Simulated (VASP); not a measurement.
SnCl2, 3 atoms in the cell. The cell holds a slab with vacuum, 3 atoms: a = 4.034 Å, b = 4.034 Å, c = 32.000 Å, α = 90.00°, β = 90.00°, γ = 120.00°. The cell was built by a generator and needn't be a form met in nature.

- Program: VASP 6.6.1
- Task: single point
- Functional: PBE
- Dispersion: D3(BJ)
- Potentials or basis: VASP PAW PBE potentials, release 64 (Sn_d, Cl)
- Cutoff: 520 eV
- k mesh: 6 × 6 × 1
- Occupations: gaussian, width 0.02 eV
- Spin: no spin polarisation
- Dipole correction: yes
- Further INCAR settings: ALGO = Normal; EDIFF = 1e-07; NBANDS = 21

Potentials or basis: VASP PAW PBE potentials, release 64 (Sn_d, Cl).

Command:

```bash
$ cat potpaw_PBE.64/Sn_d/POTCAR potpaw_PBE.64/Cl/POTCAR > POTCAR
$ mpirun -np 1 vasp_std > vasp.out
```

Hardware: 1 thread of Intel(R) Xeon(R) Platinum 8375C CPU @ 2.90GHz (Ice Lake), with other jobs on the host.

Q: Estimate the wall time of this run.

A: It took 3 min on 1 thread of Intel(R) Xeon(R) Platinum 8375C CPU @ 2.90GHz (Ice Lake) (shared host), peak memory 0.51 GiB. Counts: scf iterations 24, k points 7.
